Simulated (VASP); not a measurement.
Here is the system:

```yaml
crystal:
  lattice:
    - [0.00000, 1.98793, 1.98793]
    - [1.98793, 0.00000, 1.98793]
    - [1.98793, 1.98793, 0.00000]
  atoms:
    - { symbol: Li, position: [0.00000, 0.00000, 0.00000] }
    - { symbol: H, position: [0.50000, 0.50000, 0.50000] }
```

All values below come from PBEsol GGA, VASP's PBE PAW potentials (set 64) (plane waves; VASP). Numerical set-up: 600 eV cut-off, 10×10×10 Γ-centred mesh, Gaussian smearing of 0.050 eV, potentials Li_sv H.

Each relaxation starts from this cell; other phases were not tried.

Question: The cell is relaxed at 2 GPa. What happens?

Answer: The volume per atom goes from 7.86 to 7.49 Å³ (-4.6 %), and the cell becomes a = b = c = 3.9135 Å, α = β = γ = 90.00°, space group Fm-3m. The gap on the mesh goes from 2.73 to 2.68 eV.

Question: The cell is relaxed at 20 GPa. What happens?

Answer: The volume per atom goes from 7.86 to 5.75 Å³ (-26.8 %), and the cell becomes a = 3.5835 Å, b = 3.5835 Å, c = 3.5835 Å, α = 90.00°, β = 90.00°, γ = 90.00°, space group Fm-3m. The gap on the mesh goes from 2.73 to 2.35 eV.

Failed runs are left out, and for metals the shear rows, which the mesh's noise covers.

The compound is LiH in the rock salt structure.
